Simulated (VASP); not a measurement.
A convergence study with VASP on TlBr (CsCl type): one setting is varied, all else stays as given below, so the limit is that of these other settings. The cell's lengths are 1 % over those of the tabulated start and one atom is moved, so it is off equilibrium.

```
TlBr
1.0
    4.02990     0.00000     0.00000
    0.00000     4.02990     0.00000
    0.00000     0.00000     4.02990
Tl Br
1 1
Direct
  0.00000   0.00000   0.00000
  0.51504   0.50000   0.50000
```

These are PBE GGA, VASP's PBE PAW potentials (set 64) (plane waves; VASP) values and carry that method's errors. The tightest run used: 1000 eV cut-off, 7×7×7 Γ-centred mesh, Gaussian smearing of 0.050 eV, potentials Tl_d Br.

Unless said otherwise, spin-orbit coupling is left out, though it shifts the bands of the heavy elements here. Gaps are read on the run's mesh, which can miss a band edge.

```tsv
setting	E (eV/atom)	pressure (GPa)	gap on the mesh (eV)	plane waves
ENCUT = 150	-2.1327	-80.64	2.415	283
ENCUT = 200	-2.7294	-9.61	2.354	441
ENCUT = 250	-2.7740	0.08	2.349	600
```

Question: These are the cheaper rows. Estimate the results at ENCUT = 1000, and how far the last row shown lies from them.

Answer: 
| quantity | tightest run | last row shown is off by |
|---|---|---|
| E (eV/atom) | -2.7720 | -0.0020 |
| pressure (GPa) | 0.36 | -0.28 |
| gap on the mesh (eV) | 2.350 | -0.001 |

Left out are rungs that failed or repeat a setting and relaxations that didn't move; long series are thinned to 24 rows.

The compound is TlBr in the CsCl type structure. The cell was not relaxed at this level, it is distorted from the ideal structure.
